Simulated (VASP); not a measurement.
# Sr8Zr8HO24 (a cell with a defect) in VASP: single point with PBEsol

Aim: the single point of Sr8Zr8HO24 (a cell with a defect) with PBEsol.

Program: VASP 6.6.1. These are calculated values, not measurements. Logs are shortened: lines on timing, memory, paths and dates and some standing lists are left out, and cuts for length are marked.

### 1 The cell of the first run

The cell holds a defect, 41 atoms: a = 8.260 Å, b = 8.260 Å, c = 8.260 Å, α = 90.00°, β = 90.00°, γ = 90.00°.

### 2 Single point, PBEsol

Input file INCAR:

```
SYSTEM = Sr8Zr8HO24
ALGO = Normal
EDIFF = 1E-6
ENCUT = 520
GGA = PS
GGA_COMPAT = .False.
ISIF = 2
ISMEAR = -1
ISYM = 0
LASPH = .True.
LCHARG = .False.
LREAL = Auto
LWAVE = .False.
NBANDS = 186
NELECT = 320.0
NELM = 120
PREC = Accurate
SIGMA = 0.05
```

Input file KPOINTS:

```
Automatic mesh
0
Gamma
  1 1 1
  0.25 0.25 0.25
```

Input file POSCAR:

```
Sr8Zr8HO24
1.0
    8.2600000000      0.0000000000      0.0000000000
    0.0000000000      8.2600000000      0.0000000000
    0.0000000000      0.0000000000      8.2600000000
Sr Zr O H
8 8 24 1
Direct
    0.0132970000      0.0021300000      0.0173470000
    0.0134960000      0.0024830000      0.5130470000
    0.9858990000      0.4985990000      0.9917110000
    0.9849740000      0.4993370000      0.4804250000
    0.5130090000      0.0036080000      0.0075550000
    0.5159960000      0.0251850000      0.5135800000
    0.4847210000      0.4928570000      0.9930440000
    0.4834340000      0.4708560000      0.4740150000
    0.2461020000      0.2470010000      0.2468690000
    0.2486020000      0.2499280000      0.7507460000
    0.2493320000      0.7485140000      0.2545890000
    0.2410350000      0.7509340000      0.7516990000
    0.7502980000      0.2485750000      0.2460290000
    0.7525410000      0.2525500000      0.7503660000
    0.7469110000      0.7496760000      0.2525330000
    0.7596220000      0.7529900000      0.7500820000
    0.2861340000      0.2158370000      0.9996170000
    0.2157380000      0.2810790000      0.4988180000
    0.3012550000      0.7783650000      0.9994290000
    0.1975800000      0.7193140000      0.5027610000
    0.7125670000      0.2828990000      0.9979160000
    0.7820470000      0.2189770000      0.4982150000
    0.6952300000      0.7211620000      0.9959170000
    0.7991740000      0.7807940000      0.5007560000
    0.9982640000      0.2810100000      0.2104060000
    0.0004300000      0.2130610000      0.7855540000
    0.9974350000      0.7174320000      0.2076110000
    0.0005990000      0.7882200000      0.7976670000
    0.4985260000      0.2212530000      0.2837680000
    0.5000180000      0.2820440000      0.7126280000
    0.4976570000      0.7737840000      0.3224600000
    0.5007920000      0.7224480000      0.6677260000
    0.2070340000      0.9982140000      0.2714890000
    0.2772930000      0.9990160000      0.7113260000
    0.2865690000      0.4986330000      0.2268750000
    0.2291680000      0.5021050000      0.7937260000
    0.7673180000      0.9983120000      0.2071140000
    0.7070890000      0.9998140000      0.7701360000
    0.7249940000      0.4989490000      0.2848500000
    0.7960400000      0.5026050000      0.7290730000
    0.4991620000      0.7423930000      0.5479260000
```

Potentials or basis: VASP PAW PBE potentials, release 64 (Sr_sv, Zr_sv, O, H).

Run with:

```
> cat potpaw_PBE.64/Sr_sv/POTCAR potpaw_PBE.64/Zr_sv/POTCAR potpaw_PBE.64/O/POTCAR potpaw_PBE.64/H/POTCAR > POTCAR
> mpirun -np 1 vasp_std > vasp.out
```

OUTCAR:

```text
SYSTEM = Sr8Zr8HO24
   EDIFF = 1E-6
   ENCUT = 520
   GGA = PS
   ISIF = 2
   ISMEAR = -1
   ISYM = 0
   LASPH = .True.
   LREAL = Auto
   NELECT = 320.0
   NELM = 120
   PREC = Accurate

 ion  position               nearest neighbor table
   1  0.013  0.002  0.017-  28 2.53  37 2.57  26 2.59  33 2.64  25 2.80  27 2.83  17 2.87  19 3.02
                            38 3.25  34 3.34   9 3.37  21 3.40  11 3.47  23 3.51  13 3.53  12 3.56
   2  0.013  0.002  0.513-  24 2.55  33 2.56  22 2.62  34 2.73  20 2.79  18 2.85  26 2.85  28 2.94
                            37 3.24  38 3.30  25 3.40  12 3.43  10 3.44  27 3.45  16 3.53   9 3.55
   3  0.986  0.499  0.992-  27 2.54  25 2.55  36 2.59  40 2.68  21 2.88  28 2.88  26 2.91  23 3.02
                            35 3.15  39 3.24  17 3.41  14 3.44  16 3.45  19 3.48  13 3.53  12 3.57
   4  0.985  0.499  0.480-  20 2.53  40 2.58  18 2.63  39 2.69  24 2.79  22 2.86  25 2.87  27 2.89
                            35 3.25  36 3.28  15 3.42  13 3.43  26 3.46  11 3.53  28 3.55   9 3.57
   5  0.513  0.004  0.008-  38 2.53  19 2.55  17 2.57  37 2.67  23 2.78  21 2.84  29 2.91  34 3.13
                            31 3.22  33 3.34  30 3.35  13 3.44  15 3.50  14 3.56   9 3.58  16 3.60
   6  0.516  0.025  0.514-  41 2.36  29 2.50  34 2.57  31 2.61  38 2.65  30 2.69  22 2.72  32 2.81
                            24 3.09  33 3.25  18 3.26  37 3.28  14 3.34  13 3.47  10 3.49  16 3.59
   7  0.485  0.493  0.993-  35 2.53  21 2.56  23 2.57  36 2.68  19 2.80  17 2.82  30 2.90  39 3.12
                            29 3.29  32 3.29  40 3.37  10 3.44   9 3.52  12 3.55  14 3.58  11 3.59
   8  0.483  0.471  0.474-  41 2.33  30 2.52  39 2.54  29 2.60  35 2.62  32 2.63  18 2.72  31 2.80
                            20 3.14  22 3.23   9 3.28  40 3.34  36 3.38  13 3.43  11 3.50  10 3.51
   9  0.246  0.247  0.247-  17 2.08  25 2.09  33 2.09  35 2.11  18 2.11  29 2.12   8 3.28   1 3.37
[... 24 lines left out ...]
  26  0.000  0.213  0.786-  10 2.09  14 2.09   1 2.59   2 2.85   3 2.91   4 3.46
  27  0.997  0.717  0.208-  15 2.12  11 2.13   3 2.54   1 2.83   4 2.89   2 3.45
  28  0.001  0.788  0.798-  12 2.05  16 2.05   1 2.53   3 2.88   2 2.94   4 3.55
  29  0.499  0.221  0.284-  13 2.11   9 2.12   6 2.50   8 2.60   5 2.91   7 3.29
  30  0.500  0.282  0.713-  10 2.12  14 2.12   8 2.52   6 2.69   7 2.90   5 3.35
  31  0.498  0.774  0.322-  11 2.14  15 2.15   6 2.61   8 2.80   5 3.22
  32  0.501  0.722  0.668-  41 1.00  16 2.26  12 2.27   8 2.63   6 2.81   7 3.29
  33  0.207  0.998  0.271-   9 2.09  11 2.10   2 2.56   1 2.64   6 3.25   5 3.34
  34  0.277  0.999  0.711-  12 2.10  10 2.11   6 2.57   2 2.73   5 3.13   1 3.34
  35  0.287  0.499  0.227-  11 2.10   9 2.11   7 2.53   8 2.62   3 3.15   4 3.25
  36  0.229  0.502  0.794-  12 2.09  10 2.12   3 2.59   7 2.68   4 3.28   8 3.38
  37  0.767  0.998  0.207-  15 2.09  13 2.10   1 2.57   5 2.67   2 3.24   6 3.28
  38  0.707  1.000  0.770-  16 2.09  14 2.13   5 2.53   6 2.65   1 3.25   2 3.30
  39  0.725  0.499  0.285-  15 2.10  13 2.10   8 2.54   4 2.69   7 3.12   3 3.24
  40  0.796  0.503  0.729-  16 2.10  14 2.10   4 2.58   3 2.68   8 3.34   7 3.37
  41  0.499  0.742  0.548-  32 1.00   8 2.33   6 2.36

IMPORTANT INFORMATION: All symmetrisations will be switched off!
NOSYMM: (Re-)initialisation of all symmetry stuff for point group C_1.

----------------------------------------------------------------------------------------
[... 172 lines left out ...]
  Fermi-wavevector in a.u.,A,eV,Ry     =   1.355641  2.561791 25.004286  1.837763
  Thomas-Fermi vector in A             =   2.482712
   LORBIT       =      0    0 simple, 1 ext, 2 COOP (PROOUT), +10 PAW based schemes
   GGA     = PS    functional components
   LHFCALC =     F    Hartree Fock is set to
   AEXX    =    0.0000 exact exchange contribution
   IVDW    =     0    specifies the selected vdW correction
   LEPSILON=     F    determine dielectric tensor
   LRPA    =     F    only Hartree local field effects (RPA)
 non-spin polarized calculation
  energy-cutoff  :      520.00
  volume of cell :      563.56
 maximum number of plane-waves:     15180
 NGX is ok and might be reduce to    64
   NGX = 31   NGY = 31   NGZ = 31

 number of electron     320.0000023 magnetization

 Free energy of the ion-electron system (eV)
  ---------------------------------------------------
  ext. energy  EPLUGINS =         0.00000000
  ---------------------------------------------------
  free energy    TOTEN  =      -355.46768199 eV

  energy without entropy =     -355.46768199  energy(sigma->0) =     -355.46768199

 E-fermi :   4.6049     XC(G=0): -10.8954

 val. band max:        3.2598774030   @ k =   0.2500   0.2500   0.2500
 cond. band min:       7.3605592138   @ k =  -0.2500  -0.2500   0.2500
 fundamental gap:      4.1006818107
 Fermi energy:         4.6049079187

 k-point     1 :       0.2500    0.2500    0.2500
  band No.  band energies     occupation
      1     -43.6478      2.00000
      2     -43.6354      2.00000
      3     -43.5405      2.00000
      4     -43.5337      2.00000
      5     -43.4251      2.00000
      6     -43.4222      2.00000
[... 689 lines left out ...]
    171       8.5645      0.00000
    172       8.6945      0.00000
 [bands above 172 left out]

------------------------ aborting loop because EDIFF is reached ----------------------------------------

  FORCE on cell =-STRESS in cart. coord.  units (eV):
  Direction    XX          YY          ZZ          XY          YZ          ZX
  --------------------------------------------------------------------------------------
  -------------------------------------------------------------------------------------
  Total      -19.0147683    -15.0341232    -23.8588637      0.5277010      0.2727218      1.8357768
  in kB      -54.0581871    -42.7413805    -67.8297470      1.5002317      0.7753366      5.2190362
  external PRESSURE =     -54.8764382 kB  Pullay stress =       0.0000000 kB

 VOLUME and BASIS-vectors are now :
 -----------------------------------------------------------------------------
  energy-cutoff  :      520.00
  volume of cell :      563.56
      direct lattice vectors                 reciprocal lattice vectors
     8.260000000  0.000000000  0.000000000     0.121065375  0.000000000  0.000000000
     0.000000000  8.260000000  0.000000000     0.000000000  0.121065375  0.000000000
     0.000000000  0.000000000  8.260000000     0.000000000  0.000000000  0.121065375

 POSITION                                       TOTAL-FORCE (eV/Angst)
 -----------------------------------------------------------------------------------
      0.10983      0.01759      0.14329         0.007666      0.005567     -0.014159
      0.11148      0.02051      4.23777        -0.015875      0.013146      0.011475
      8.14353      4.11843      8.19153        -0.006094     -0.007216     -0.000056
      8.13589      4.12452      3.96831         0.015499     -0.014303     -0.005814
      4.23745      0.02980      0.06240        -0.019014      0.003275      0.014146
      4.26213      0.20803      4.24217         0.003235     -0.000358     -0.019529
[... 33 lines left out ...]
      6.57529      4.15152      6.02214         0.000072     -0.000267     -0.009840
      4.12308      6.13217      4.52587        -0.000841      0.015358     -0.114667
 -----------------------------------------------------------------------------------
    total drift:                                0.003118     -0.009164     -0.000421

  FREE ENERGIE OF THE ION-ELECTRON SYSTEM (eV)
  ---------------------------------------------------
  free  energy   TOTEN  =      -355.4676819919 eV

  energy  without entropy=     -355.4676819919  energy(sigma->0) =     -355.46768199
```

OSZICAR:

```text
N       E                     dE             d eps       ncg     rms          rms(c)
DAV:   1     0.291282538193E+04    0.29128E+04   -0.17445E+05  1488   0.171E+03
DAV:   2    -0.125141967926E+03   -0.30380E+04   -0.29468E+04  1800   0.454E+02
DAV:   3    -0.390445211103E+03   -0.26530E+03   -0.26412E+03  1824   0.129E+02
DAV:   4    -0.408920758593E+03   -0.18476E+02   -0.18461E+02  2368   0.281E+01
DAV:   5    -0.410425134029E+03   -0.15044E+01   -0.15042E+01  2024   0.537E+00    0.861E+01
DAV:   6    -0.355660656673E+03    0.54764E+02   -0.32418E+02  1712   0.426E+01    0.549E+01
DAV:   7    -0.355623207578E+03    0.37449E-01   -0.28721E+01  1912   0.123E+01    0.286E+01
DAV:   8    -0.355462162684E+03    0.16104E+00   -0.36708E+00  2008   0.484E+00    0.236E+00
DAV:   9    -0.355459894841E+03    0.22678E-02   -0.53292E-01  1960   0.167E+00    0.188E+00
DAV:  10    -0.355468329638E+03   -0.84348E-02   -0.11433E-01  1872   0.100E+00    0.504E-01
DAV:  11    -0.355467192350E+03    0.11373E-02   -0.16642E-02  1872   0.361E-01    0.150E-01
DAV:  12    -0.355467579633E+03   -0.38728E-03   -0.20961E-03  2016   0.111E-01    0.106E-01
DAV:  13    -0.355467682449E+03   -0.10282E-03   -0.55975E-04  2112   0.654E-02    0.609E-02
DAV:  14    -0.355467683075E+03   -0.62539E-06   -0.16511E-04  2072   0.427E-02    0.236E-02
DAV:  15    -0.355467683708E+03   -0.63314E-06   -0.39368E-05  1568   0.146E-02    0.112E-02
DAV:  16    -0.355467682406E+03    0.13019E-05   -0.60936E-06  1456   0.676E-03    0.408E-03
DAV:  17    -0.355467681992E+03    0.41414E-06   -0.10344E-06  1008   0.287E-03
   1 F= -.35546768E+03 E0= -.35546768E+03  d E =-.862988E-11
```

It took 18 min on 1 thread of Oxide Virtual Turin-like, shared host; peak memory 0.71 GiB.

Results:

```yaml
Free_energy: -355.4677 eV
Largest_force: 0.116 eV/Å
```

Forces in eV/Å, atoms in the order of the input:
```
Sr   0.008  0.006 -0.014
Sr  -0.016  0.013  0.011
Sr  -0.006 -0.007  0.000
Sr   0.015 -0.014 -0.006
Sr  -0.019  0.003  0.014
Sr   0.003  0.000 -0.020
Sr   0.011 -0.001 -0.018
Sr  -0.002  0.006  0.034
Zr   0.006 -0.007  0.004
Zr   0.001  0.010  0.003
Zr   0.011  0.011 -0.021
Zr   0.028  0.002  0.005
Zr  -0.001 -0.006 -0.002
Zr  -0.011  0.000 -0.002
Zr  -0.008 -0.005 -0.013
Zr  -0.045 -0.014  0.011
O   -0.010  0.016 -0.007
O    0.007 -0.011  0.000
O    0.006 -0.010  0.018
O    0.008  0.002 -0.001
O    0.013 -0.012  0.015
O   -0.011  0.016 -0.001
O    0.003  0.011  0.010
O    0.011 -0.001 -0.012
O    0.001 -0.011  0.015
O   -0.004  0.012 -0.013
O   -0.002  0.012  0.004
O   -0.010 -0.010  0.001
O   -0.010  0.007 -0.034
O    0.012 -0.010  0.024
O   -0.001 -0.012  0.023
O    0.006 -0.004  0.103
O    0.006  0.000  0.008
O    0.010 -0.003  0.002
O   -0.017  0.006 -0.007
O   -0.005 -0.015 -0.011
O    0.007  0.001  0.010
O    0.013 -0.003  0.004
O   -0.005  0.009 -0.013
O    0.000  0.000 -0.010
H   -0.001  0.015 -0.115
```

Caveat: the cell carries a net charge on a neutralising background, which shifts energy and pressure; the cell is charged against a uniform background, so pressure and absolute levels hang on convention; the PAW data sets were made with another functional, which shifts forces and pressure a little.
